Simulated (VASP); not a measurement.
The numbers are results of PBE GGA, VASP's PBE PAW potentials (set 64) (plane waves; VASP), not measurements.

VASP input:

**INCAR**
```
# general
SYSTEM  = W
PREC    = Accurate
ENCUT   = 400   # plane-wave cut-off (eV)
LREAL   = F
LASPH   = T   # aspherical one-centre terms

# electronic loop
EDIFF   = 1E-6
NELM    = 100   # most electronic steps
ALGO    = Normal
LMAXMIX = 6   # l cut-off of mixed one-centre charges

# smearing
ISMEAR  = 2
SIGMA   = 0.02

# functional
GGA     = PE   # PBE

# ions
ISIF    = 2   # forces and stress, cell fixed

# output
LWAVE   = F
LCHARG  = F
```

**POSCAR**
```
W
1
   -1.6062620000     1.6082280000     1.5866090000
    1.6062620000    -1.6082280000     1.5866090000
    1.6062620000     1.6082280000    -1.5866090000
W
1
Direct
  0.0000000000   0.0000000000   0.0000000000
```

KPOINTS:
```
Automatic mesh
0
Gamma
14 14 14
0 0 0
```

POTCAR, in this order: W_sv (PBE.64 set). Program: vasp_std.

Output of the run:

OUTCAR:
```
 ion  position               nearest neighbor table
   1  0.000  0.000  0.000-
  LATTYP: Found a body centered orthorhombic cell.
 ALAT       =     3.1732180000
 B/A-ratio  =     1.0123867947
 C/A-ratio  =     1.0136259154
 Subroutine PRICEL returns:
 Original cell was already a primitive cell.
 Subroutine GETGRP returns: Found  8 space group operations
The static configuration has the point symmetry D_2h.
The dynamic configuration has the point symmetry D_2h.
 Subroutine INISYM returns: Found  8 space group operations
 Subroutine IBZKPT returns following result:
 Found    428 irreducible k-points:

 Following reciprocal coordinates:
            Coordinates               Weight
  0.000000  0.000000  0.000000      1.000000
  0.071429  0.000000 -0.000000      4.000000
  0.142857  0.000000  0.000000      4.000000
  0.214286  0.000000 -0.000000      4.000000
  0.285714  0.000000 -0.000000      4.000000
  0.357143  0.000000  0.000000      4.000000
  0.428571  0.000000 -0.000000      4.000000
  0.500000  0.000000  0.000000      2.000000
  0.000000  0.071429 -0.000000      4.000000
  0.071429  0.071429 -0.000000      8.000000
  0.142857  0.071429  0.000000      8.000000
  0.214286  0.071429 -0.000000      8.000000
  0.285714  0.071429  0.000000      8.000000
  0.357143  0.071429  0.000000      8.000000
  0.428571  0.071429 -0.000000      8.000000
  0.500000  0.071429 -0.000000      8.000000
 -0.428571  0.071429  0.000000      8.000000
 -0.357143  0.071429  0.000000      8.000000
 -0.285714  0.071429  0.000000      8.000000
 -0.214286  0.071429  0.000000      8.000000
 -0.142857  0.071429 -0.000000      8.000000
 -0.071429  0.071429  0.000000      4.000000
 -0.000000  0.142857  0.000000      4.000000
...
```

### OSZICAR
```
       N       E                     dE             d eps       ncg     rms          rms(c)
DAV:   1     0.651032158775E+02    0.65103E+02   -0.68579E+03  9504   0.121E+03
DAV:   2    -0.122299714095E+02   -0.77333E+02   -0.74535E+02 10087   0.294E+02
DAV:   3    -0.135860213839E+02   -0.13560E+01   -0.13410E+01 10766   0.394E+01
DAV:   4    -0.135931636309E+02   -0.71422E-02   -0.71345E-02 10225   0.308E+00
DAV:   5    -0.135932208315E+02   -0.57201E-04   -0.57201E-04 10579   0.279E-01    0.196E+01
DAV:   6    -0.130811516463E+02    0.51207E+00   -0.62088E-01 10097   0.104E+01    0.761E+00
DAV:   7    -0.129475899976E+02    0.13356E+00   -0.32276E-01 10547   0.702E+00    0.724E-01
DAV:   8    -0.129429285786E+02    0.46614E-02   -0.35583E-03  9755   0.852E-01    0.101E-01
DAV:   9    -0.129429402401E+02   -0.11661E-04   -0.81513E-05 10856   0.112E-01    0.558E-02
DAV:  10    -0.129429375785E+02    0.26616E-05   -0.12371E-05 10190   0.509E-02    0.136E-02
DAV:  11    -0.129429382100E+02   -0.63152E-06   -0.20506E-07  5446   0.519E-03
   1 F= -.12942938E+02 E0= -.12942942E+02  d E =0.146519E-04
```

**OUTCAR**
```
------------------------ aborting loop because EDIFF is reached ----------------------------------------
  FORCE on cell =-STRESS in cart. coord.  units (eV):
  Direction    XX          YY          ZZ          XY          YZ          ZX
  --------------------------------------------------------------------------------------
  Total       -0.5275986     -0.5442072     -0.0932500      0.0000000      0.0000000      0.0000000
  in kB      -51.5608793    -53.1839952     -9.1130833      0.0000000      0.0000000      0.0000000
  external PRESSURE =     -37.9526526 kB  Pullay stress =       0.0000000 kB
  volume of cell :       16.39
      direct lattice vectors                 reciprocal lattice vectors
    -1.606262000  1.608228000  1.586609000     0.000000000  0.310901191  0.315137504
     1.606262000 -1.608228000  1.586609000     0.311281721  0.000000000  0.315137504
     1.606262000  1.608228000 -1.586609000     0.311281721  0.310901191  0.000000000
 POSITION                                       TOTAL-FORCE (eV/Angst)
 -----------------------------------------------------------------------------------
      0.00000      0.00000      0.00000        -0.000000     -0.000000      0.000000
 -----------------------------------------------------------------------------------
    total drift:                                0.000000      0.000000     -0.000000
  FREE ENERGIE OF THE ION-ELECTRON SYSTEM (eV)
  ---------------------------------------------------
  free  energy   TOTEN  =       -12.9429382100 eV

  energy  without entropy=      -12.9429528619  energy(sigma->0) =      -12.94294187
```
(Selected blocks of OUTCAR.)

OUTCAR:
```
 val. band max:       11.0414443170   @ k =   0.5000  -0.3571   0.2857

 cond. band min:      11.0453336340   @ k =   0.5000  -0.2857   0.2857


 Fermi energy:        11.0452613029

 k-point     1 :       0.0000    0.0000    0.0000
  band No.  band energies     occupation
      1     -63.2880      2.00000
      2     -26.8964      2.00000
      3     -26.8964      2.00000
      4     -26.8893      2.00000
      5       1.5130      2.00000
      6       9.6692      2.00000
      7       9.8279      2.00000
      8       9.8429      2.00000
      9      13.0229      0.00000
     10      13.2440      0.00000
     11      25.3129      0.00000

 k-point     2 :       0.0714    0.0000   -0.0000
  band No.  band energies     occupation
      1     -63.2823      2.00000
      2     -26.9542      2.00000
      3     -26.9159      2.00000
      4     -26.8931      2.00000
      5       1.7504      2.00000
      6       9.5953      2.00000
      7       9.7907      2.00000
      8      10.0013      2.00000
      9      12.9144      0.00000
     10      13.1397      0.00000
     11      25.6033      0.00000

 k-point     3 :       0.1429    0.0000    0.0000
  band No.  band energies     occupation
      1     -63.2664      2.00000
      2     -27.1228      2.00000
      3     -26.9699      2.00000
      4     -26.8945      2.00000
      5       2.4203      2.00000
      6       9.2312      2.00000
      7       9.6172      2.00000
      8      10.6598      2.00000
      9      12.5848      0.00000
     10      13.1341      0.00000
     11      26.0331      0.00000

 k-point     4 :       0.2143    0.0000   -0.0000
  band No.  band energies     occupation
      1     -63.2432      2.00000
      2     -27.3601      2.00000
      3     -27.0472      2.00000
      4     -26.8963      2.00000
      5       3.3766      2.00000
      6       8.7402      2.00000
      7       9.2995      2.00000
      8      11.7350      0.00000
      9      12.5012      0.00000
...
```

Unless said otherwise, spin-orbit coupling is left out, though it shifts the bands of the heavy elements here.

The compound is W in the bcc structure. The cell was not relaxed at this level, and it is strained from cubic to body-centred orthorhombic. The run is one of a series of settings (ISMEAR = 2, SIGMA = 0.02 against the base run), some of them coarse on purpose.
